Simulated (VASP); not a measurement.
Computed with PBEsol GGA, VASP's PBE PAW potentials (set 64) (plane waves; VASP).

A VASP calculation is set up with these files.

INCAR:
```
LREAL = .False.   # projection in real space or not
NBANDS = 36
ALGO = Normal   # blocked Davidson
PREC = Accurate
LASPH = .True.   # aspherical one-centre terms
SYSTEM = BN
EDIFF = 1E-7
LCHARG = .False.
LWAVE = .False.
NEDOS = 1001   # DOS grid
NELM = 100
SIGMA = 0.01   # width (eV)
ENCUT = 520   # plane-wave cut-off (eV)
ISMEAR = 0
CSHIFT = 0.1
LOPTICS = .True.
GGA = PS
```

File POSCAR:
```
BN
1.0
  1.2712230378  -2.2018231076   0.0000000000
  1.2712230378   2.2018231076   0.0000000000
  0.0000000000   0.0000000000   4.2050197319
B N
2 2
Direct
  0.6666670000   0.3333330000   0.5002486094
  0.3333330000   0.6666670000   0.0002486094
  0.6666670000   0.3333330000   0.8747513906
  0.3333330000   0.6666670000   0.3747513906
```

**KPOINTS**
```
Automatic mesh
0
Gamma
13 13 7
0 0 0
```

POTCAR, in this order: B N (PBE.64 set). Program: vasp_std.

What VASP printed:

### OSZICAR
```
       N       E                     dE             d eps       ncg     rms          rms(c)
DAV:   1     0.530647972266E+02    0.53065E+02   -0.64823E+03  6048   0.430E+02
DAV:   2    -0.364271694820E+02   -0.89492E+02   -0.83867E+02  7176   0.149E+02
DAV:   3    -0.385375237082E+02   -0.21104E+01   -0.20912E+01  7264   0.195E+01
DAV:   4    -0.385402005140E+02   -0.26768E-02   -0.26766E-02  6880   0.712E-01
DAV:   5    -0.385402018257E+02   -0.13117E-05   -0.13117E-05  6984   0.169E-02    0.931E+00
DAV:   6    -0.368332915398E+02    0.17069E+01   -0.33146E-01  7060   0.573E+00    0.453E+00
DAV:   7    -0.366659319841E+02    0.16736E+00   -0.18619E-01  6932   0.204E+00    0.268E+00
DAV:   8    -0.366263095485E+02    0.39622E-01   -0.18063E-02  6828   0.782E-01    0.231E-01
DAV:   9    -0.366258676620E+02    0.44189E-03   -0.94145E-04  6692   0.197E-01    0.139E-01
DAV:  10    -0.366259172954E+02   -0.49633E-04   -0.86493E-05  6764   0.533E-02    0.135E-02
DAV:  11    -0.366259208283E+02   -0.35329E-05   -0.42273E-06  7220   0.105E-02    0.111E-02
DAV:  12    -0.366259213533E+02   -0.52507E-06   -0.36770E-07  6740   0.350E-03    0.795E-04
DAV:  13    -0.366259213481E+02    0.52726E-08   -0.27396E-08  3940   0.860E-04
   1 F= -.36625921E+02 E0= -.36625921E+02  d E =-.174940E-65
 imaginary and real dielectric function
```

**OUTCAR**
```
------------------------ aborting loop because EDIFF is reached ----------------------------------------
  FORCE on cell =-STRESS in cart. coord.  units (eV):
  Direction    XX          YY          ZZ          XY          YZ          ZX
  --------------------------------------------------------------------------------------
  Total       -0.0021889     -0.0021889      0.0089729     -0.0000000      0.0000000      0.0000000
  in kB       -0.1489832     -0.1489832      0.6107170     -0.0000000      0.0000000      0.0000000
  external PRESSURE =       0.1042502 kB  Pullay stress =       0.0000000 kB
  volume of cell :       23.54
      direct lattice vectors                 reciprocal lattice vectors
     1.271223038 -2.201823108  0.000000000     0.393322010 -0.227084546  0.000000000
     1.271223038  2.201823108  0.000000000     0.393322010  0.227084546  0.000000000
     0.000000000  0.000000000  4.205019732     0.000000000  0.000000000  0.237811012
  FREE ENERGIE OF THE ION-ELECTRON SYSTEM (eV)
  ---------------------------------------------------
  free  energy   TOTEN  =       -36.6259213481 eV

  energy  without entropy=      -36.6259213481  energy(sigma->0) =      -36.62592135

 plasma frequency squared (from intraband transitions) (eV^2)
  --------------------------------------------------------------------------------------
       0.000      -0.000       0.000
       0.000       0.000       0.000
       0.000       0.000       0.000

 plasma frequency squared (from interband transitions, int dw w eps(2)(w)) (eV^2)
  --------------------------------------------------------------------------------------
     821.112       0.000      -0.000       0.000       0.000       0.000
       0.000      -0.000     821.112       0.000      -0.000      -0.000
       0.000      -0.000      -0.000       0.000     820.462       0.000
```
(Selected blocks of OUTCAR.)

The compound is BN in the wurtzite structure, a metastable high-pressure form. It was relaxed first.
